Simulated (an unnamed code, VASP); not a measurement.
## Two plane-wave programs on InAsCl2

```
CELL_PARAMETERS angstrom
4.44642 0.00000 0.00000
-2.22321 3.85071 0.00000
0.00000 0.00000 34.84000
ATOMIC_POSITIONS crystal
In 0.33333 0.66667 0.47098
As 0.66667 0.33333 0.44870
Cl 0.33333 0.66667 0.53824
Cl 0.66667 0.33333 0.38565
```

The cell was built by a generator and needn't be a form met in nature.

Alike in both runs: functional PBE; dispersion D3(BJ); k mesh 9 × 9 × 1; occupations gaussian, width 0.02 eV; no spin polarisation.

The unnamed code relaxed the structure, and its values are those at the end. VASP's run is a single point on that final structure, the one shown.

```csv
,VASP,unnamed code
version,VASP 6.6.1,unnamed code
potentials or method,"VASP PAW PBE potentials, release 64 (In_d, As, Cl)","scalar-relativistic, plane waves, PAW"
plane-wave cutoff (eV),520,420
valence electrons in the cell,32,42
```

```csv
,VASP,unnamed code,unnamed code less VASP
gap on the k mesh at the Fermi level (eV),0.61,0.61,-0.002
least direct gap on the mesh (eV),0.61,0.61,-0.002
rms of the force components (eV/Å),0.008,0.001,-0.0074
```

The two sets of potentials don't hold the same shells in valence.

Caveats: spin-orbit coupling is left out, which moves the levels of the heavy elements. PBE gaps usually lie below the measured ones, often by a third to a half.
